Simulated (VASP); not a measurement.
Consider the following.

```yaml
crystal:
  lattice:
    - [0.00000, 2.20923, 2.20923]
    - [2.20923, 0.00000, 2.20923]
    - [2.20923, 2.20923, 0.00000]
  atoms:
    - { symbol: Nb, position: [0.00000, 0.00000, 0.00000] }
    - { symbol: N, position: [0.50000, 0.50000, 0.50000] }
```

Calculation: PBE GGA, VASP's PBE PAW potentials (set 64) (plane waves; VASP). Numerical set-up: 600 eV cut-off, 14×14×14 Γ-centred mesh, first-order Methfessel-Paxton smearing of 0.10 eV, potentials Nb_sv N.

Stress in GPa, positive for a compressed cell; the cube axes lie along x, y and z, and the ions stay on their sites.

| strain | σxx | σyy | σzz |
|---|---|---|---|
| none | -0.06 | -0.06 | -0.06 |
| εyy = -1.5 % | 2.40 | 9.95 | 2.40 |
| εxx = -1.5 %, εzz = -1.5 % | 12.74 | 4.72 | 12.74 |
| εyy = +1.5 % | -2.30 | -8.47 | -2.30 |

Problem. Fit C11 and C12 to these rows, and predict the stress for εxx = -3.0 %, εzz = -3.0 %.

Solution. Least squares on Δσ_i = −C11 ε_i − C12 (ε_j + ε_k) over all components shown gives C11 = 650 GPa and C12 = 167 GPa, and so σxx, σyy, σzz = 24.46, 9.96, 24.46 GPa. The run gave 28.52, 9.41, 28.52 GPa; the difference holds the non-linear terms and numerical noise.

Left out are shears, moved atoms, failed runs and, from the fit, strains over 2.5 %.

The compound is NbN in the rock salt structure, the cubic δ form, which competes with hexagonal ones. VASP warned that the highest band is occupied, so more bands are needed.
